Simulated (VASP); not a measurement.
# MgTi2 (P6/mmm) in VASP: notebook, part 2 of 2

VASP 6.6.1. Earlier steps stand in the parts before.

## Step 5: Relaxation of cell and atoms, LDA, target pressure 20 GPa, at which the enthalpy is minimised

INCAR

```
ALGO = Normal
EDIFF = 1E-6
EDIFFG = -0.01
ENCUT = 600
GGA = CA
IBRION = 2
ISIF = 3
ISMEAR = -1
LASPH = True
LCHARG = False
LREAL = False
LWAVE = False
NELM = 80
NSW = 60
PREC = Accurate
PSTRESS = 200
SIGMA = 0.05
```

KPOINTS

```
k-points
0
Gamma
  7 7 9
```

POSCAR

```
MgTi2
1.0
    4.7462400000      0.0000000000      0.0000000000
   -2.3731200000      4.1103700000      0.0000000000
    0.0000000000      0.0000000000      2.8144500000
Mg Ti
1 2
Direct
    0.0000000000      0.0000000000      0.0000000000
    0.3333300000      0.6666700000      0.5000000000
    0.6666700000      0.3333300000      0.5000000000
```

Potentials or basis: VASP PAW LDA potentials, release 64 (Mg, Ti_sv).

Launch:

```sh
> cat potpaw_LDA.64/Mg/POTCAR potpaw_LDA.64/Ti_sv/POTCAR > POTCAR
> mpirun -np 1 vasp_std > vasp.out
```

OUTCAR:

```text
EDIFF = 1E-6
   EDIFFG = -0.01
   ENCUT = 600
   GGA = CA
   IBRION = 2
   ISIF = 3
   ISMEAR = -1
   LASPH = True
   LREAL = False
   NELM = 80
   NSW = 60
   PREC = Accurate
   PSTRESS = 200

 ion  position               nearest neighbor table
   1  0.000  0.000  0.000-   2 3.08   3 3.08   2 3.08   3 3.08   3 3.08   3 3.08   2 3.08   2 3.08
                             3 3.08   3 3.08   2 3.08   2 3.08
   2  0.333  0.667  0.500-   3 2.74   3 2.74   3 2.74   1 3.08   1 3.08   1 3.08   1 3.08   1 3.08
                             1 3.08
   3  0.667  0.333  0.500-   2 2.74   2 2.74   2 2.74   1 3.08   1 3.08   1 3.08   1 3.08   1 3.08
                             1 3.08

  LATTYP: Found a hexagonal cell.
 ALAT       =     4.7462400000
 C/A-ratio  =     0.5929851841

  Lattice vectors:

 A1 = (   4.7462400000,   0.0000000000,   0.0000000000)
 A2 = (  -2.3731200000,   4.1103700000,   0.0000000000)
 A3 = (   0.0000000000,   0.0000000000,   2.8144500000)

Analysis of symmetry for initial positions (statically):
[... 221 lines left out ...]
 cond. band min:      10.7868688103   @ k =  -0.4286   0.4286   0.4444
 fundamental gap:      0.0393527911
 Fermi energy:        10.7864961225

 k-point     1 :       0.0000    0.0000    0.0000
  band No.  band energies     occupation
      1     -44.6800      2.00000
      2     -44.0181      2.00000
      3     -21.8666      2.00000
      4     -21.8664      2.00000
      5     -20.3907      2.00000
      6     -20.3905      2.00000
[... 743 lines left out ...]
--------------------------------------- Ionic step        9  -------------------------------------------

 number of electron      26.0000000 magnetization

 Free energy of the ion-electron system (eV)
  ---------------------------------------------------
  ext. energy  EPLUGINS =         0.00000000
  ---------------------------------------------------
  free energy    TOTEN  =       -17.93029473 eV

  energy without entropy =      -17.89754685  energy(sigma->0) =      -17.91392079

 E-fermi :   8.1849     XC(G=0): -11.9529

 val. band max:        8.1835478942   @ k =   0.0000   0.0000   0.0000
 cond. band min:       8.1850225482   @ k =   0.2857   0.2857   0.1111
 fundamental gap:      0.0014746540
 Fermi energy:         8.1849100081

 k-point     1 :       0.0000    0.0000    0.0000
  band No.  band energies     occupation
      1     -47.3901      2.00000
      2     -47.0638      2.00000
      3     -24.3764      2.00000
      4     -24.3763      2.00000
      5     -23.5215      2.00000
      6     -23.5214      2.00000
[... 505 lines left out ...]
  energy  without entropy=      -17.8975468531  energy(sigma->0) =      -17.91392079

  enthalpy is  TOTEN    =       -12.5844947362 eV   P V=        5.3457999929

 reached required accuracy - stopping structural energy minimisation
```

CONTCAR:

```text
MgTi2
   1.00000000000000
     4.3511054389362016   -0.0000090780647526    0.0000000000000000
    -2.1755605813104730    3.7681708701447447    0.0000000000000000
     0.0000000000000000    0.0000000000000000    2.6119425508562513
  Mg              Ti
     1     2
Direct
     0.0000000000000000    0.0000000000000000    0.0000000000000000
     0.3333323344037179    0.6666676655967246    0.5000000000000000
     0.6666676655962821    0.3333323344032753    0.5000000000000000

  0.00000000E+00  0.00000000E+00  0.00000000E+00
  0.00000000E+00  0.00000000E+00  0.00000000E+00
  0.00000000E+00  0.00000000E+00  0.00000000E+00
```

It took 4.8 min on 1 thread of Intel Xeon Platinum 8559C (Emerald Rapids), shared host; peak memory 0.24 GiB.

What came out:

```yaml
Free_energy: -17.9303 eV
Relaxed_volume: 14.27 Å³/atom
Relaxed_cell: a = 4.351 Å, b = 4.351 Å, c = 2.612 Å, α = 90.00°, β = 90.00°, γ = 120.00°
Space_group_after_relaxing_to_0.05_Å: P6/mmm (No. 191)
Energy_change_on_relaxing_the_enthalpy_is_what_falls: +109.9 meV/atom
Ionic_steps: 9
Pressure_after_relaxing: 19.9 GPa
Band_gap_on_the_k_mesh: none (metal or under the smearing width)
```

Step by step:
| step | energy change (eV) | largest force (eV/Å) | pressure (GPa) | volume (Å³) |
| --- | --- | --- | --- | --- |
| 1 | 0.0000 | 0.0001 | -6.41 | 54.91 |
| 2 | 2.5372 | 0.0001 | 69.49 | 34.25 |
| 3 | 0.2826 | 0.0001 | 18.63 | 43.23 |
| 4 | 0.3215 | 0.0001 | 19.71 | 42.90 |
| 5 | 0.3492 | 0.0001 | 20.53 | 42.68 |
| 6 | 0.3156 | 0.0001 | 19.56 | 42.94 |
| 7 | 0.3185 | 0.0001 | 19.65 | 42.92 |
| 8 | 0.3251 | 0.0001 | 19.82 | 42.86 |
| 9 | 0.3297 | 0.0000 | 19.91 | 42.82 |

Final structure:
```
CELL_PARAMETERS angstrom
4.35111 -0.00001 0.00000
-2.17556 3.76817 0.00000
0.00000 0.00000 2.61194
ATOMIC_POSITIONS crystal
Mg 0.00000 0.00000 0.00000
Ti 0.33333 0.66667 0.50000
Ti 0.66667 0.33333 0.50000
```

Levels at points of the mesh, in eV from the Fermi level:
```csv
k point,band 11,band 12,band 13,band 14,band 15,band 16
"(0.00, 0.00, 0.00)",-1.30,-1.30,0.00,0.48,0.48,2.59
```

Caveat: the cell is relaxed towards a set pressure, so the enthalpy falls and the energy may rise; the volume moved by over 15 % at a fixed basis, so the end points are rough.

## Step 6: Relaxation of cell and atoms, LDA, target pressure 30 GPa, at which the enthalpy is minimised

Edit INCAR of step 5 so:

```diff
@@ -15,3 +15,3 @@
 PREC = Accurate
-PSTRESS = 200
+PSTRESS = 300
 SIGMA = 0.05
```

KPOINTS is that of step 5.

POSCAR is that of step 5.

Potentials or basis: VASP PAW LDA potentials, release 64 (Mg, Ti_sv).

Launch:

```sh
> cat potpaw_LDA.64/Mg/POTCAR potpaw_LDA.64/Ti_sv/POTCAR > POTCAR
> mpirun -np 1 vasp_std > vasp.out
```

It took 4.9 min on 1 thread of Intel Xeon Platinum 8559C (Emerald Rapids), shared host; peak memory 0.24 GiB.

It converged, with:

| Quantity | Value |
| --- | --- |
| Free energy | -17.5492 eV |
| Relaxed volume | 13.45 Å³/atom |
| Relaxed cell | a = 4.258 Å, b = 4.258 Å, c = 2.571 Å, α = 90.00°, β = 90.00°, γ = 120.00° |
| Space group after relaxing (to 0.05 Å) | P6/mmm (No. 191) |
| Energy change on relaxing (the enthalpy is what falls) | +236.9 meV/atom |
| Ionic steps | 8 |
| Pressure after relaxing | 30.1 GPa |
| Band gap on the k mesh | none (metal or under the smearing width) |

Step by step:
```csv
step,energy change (eV),largest force (eV/Å),pressure (GPa),volume (Å³)
1,0.0000,0.0001,-6.41,54.91
2,6.5882,0.0003,149.57,28.04
3,0.5268,0.0002,25.45,41.44
4,0.6628,0.0002,28.91,40.64
5,0.7101,0.0002,30.05,40.38
6,0.7097,0.0001,30.09,40.38
7,0.7103,0.0000,30.09,40.37
8,0.7108,0.0001,30.05,40.36
```

Final structure:
```yaml
crystal:
  lattice:
    - [4.25784, -0.00002, 0.00000]
    - [-2.12894, 3.68740, 0.00000]
    - [0.00000, 0.00000, 2.57082]
  atoms:
    - { symbol: Mg, position: [0.00000, 0.00000, 0.00000] }
    - { symbol: Ti, position: [0.33333, 0.66667, 0.50000] }
    - { symbol: Ti, position: [0.66667, 0.33333, 0.50000] }
```

Levels at points of the mesh, in eV from the Fermi level:
```csv
k point,band 10,band 11,band 12,band 13,band 14,band 15,band 16,band 17
"(0.00, 0.00, 0.00)",-1.60,-1.35,-1.35,0.06,0.58,0.58,2.70,2.70
```

Caveat: the cell is relaxed towards a set pressure, so the enthalpy falls and the energy may rise; the volume moved by over 15 % at a fixed basis, so the end points are rough.

## Step 7: For comparison

An earlier run on the cell as given: functional PBE; potentials or basis VASP PAW PBE potentials, release 64 (Mg, Ti_sv); cutoff 520 eV; k mesh 7 × 7 × 9; occupations fermi-dirac, width 0.05 eV; no spin polarisation.

* Pressure: -0.1 GPa
* Band gap on the k mesh: none (metal or under the smearing width)

## Step 8: Overview

| task | level | potentials or basis | cell | cutoff (eV) | target pressure | gap on the mesh (eV) | pressure (GPa) |
| --- | --- | --- | --- | --- | --- | --- | --- |
| relaxation of cell and atoms | LDA | VASP PAW LDA potentials, release 64 (Mg, Ti_sv) | relaxed to 2 GPa | 600 | 2 GPa | none | 2.0 |
| relaxation of cell and atoms | LDA | VASP PAW LDA potentials, release 64 (Mg, Ti_sv) | relaxed to 5 GPa | 600 | 5 GPa | none | 4.9 |
| relaxation of cell and atoms | LDA | VASP PAW LDA potentials, release 64 (Mg, Ti_sv) | relaxed to 10 GPa | 600 | 10 GPa | none | 10.0 |
| relaxation of cell and atoms | LDA | VASP PAW LDA potentials, release 64 (Mg, Ti_sv) | relaxed to 20 GPa | 600 | 20 GPa | none | 19.9 |
| relaxation of cell and atoms | LDA | VASP PAW LDA potentials, release 64 (Mg, Ti_sv) | relaxed to 30 GPa | 600 | 30 GPa | none | 30.1 |
| single point | PBE | VASP PAW PBE potentials, release 64 (Mg, Ti_sv) | as given | 520 | - | none | -0.1 |

Alike in all rows: no spin polarisation; k mesh 7 × 7 × 9; smearing fermi-dirac 0.05 eV.

Caveats: the cell is relaxed towards a set pressure, so the enthalpy falls and the energy may rise (some runs); the volume moved by over 15 % at a fixed basis, so the end points are rough (some runs).

Total energies depend on the potentials used, so only differences within one code and one set of settings carry meaning.
